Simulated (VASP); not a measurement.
```
NaI
1.0
    0.00000     3.20645     3.29158
    3.19370     0.00000     3.29158
    3.19370     3.20645     0.00000
Na I
1 1
Cartesian
  0.00000   0.00000   0.00000
  3.27825   3.20645   3.29158
```

The base run (VASP): PBE GGA, plane waves, VASP's PBE PAW potentials (set 64). Run with 400 eV cut-off, 7×7×7 Γ-centred mesh, Gaussian smearing of 0.050 eV, potentials Na_pv I.

One setting is varied; ΔE counts from the most expensive setting. The base run took about 10 core-seconds. The timings are rough (shared machines, no repeats); factors under 2 mean little.

Pressures at a finite cut-off, here 400 eV, hold a Pulay part, which wasn't tested here.

```
setting                                                 cost over the base run  electronic steps  ΔE (meV/atom)  pressure (GPa)
------------------------------------------------------  ----------------------  ----------------  -------------  --------------
KGAMMA = .TRUE., KSPACING = 0.8, KPOINTS file removed                about 1/4                11           22.0            0.85
KGAMMA = .TRUE., KSPACING = 0.5, KPOINTS file removed                about 1/2                11            2.9            0.57
KGAMMA = .TRUE., KSPACING = 0.4, KPOINTS file removed     within a factor of 2                11            0.4            0.53
base run                                                             reference                11            0.0            0.51
KGAMMA = .TRUE., KSPACING = 0.25, KPOINTS file removed    within a factor of 2                11            0.0            0.51
KGAMMA = .TRUE., KSPACING = 0.2, KPOINTS file removed     within a factor of 2                11            0.0            0.51
```

Left out are runs that failed, have no time on record or changed the cell.

The compound is NaI in the rock salt structure. The cell was not relaxed at this level, it is distorted from the ideal structure.
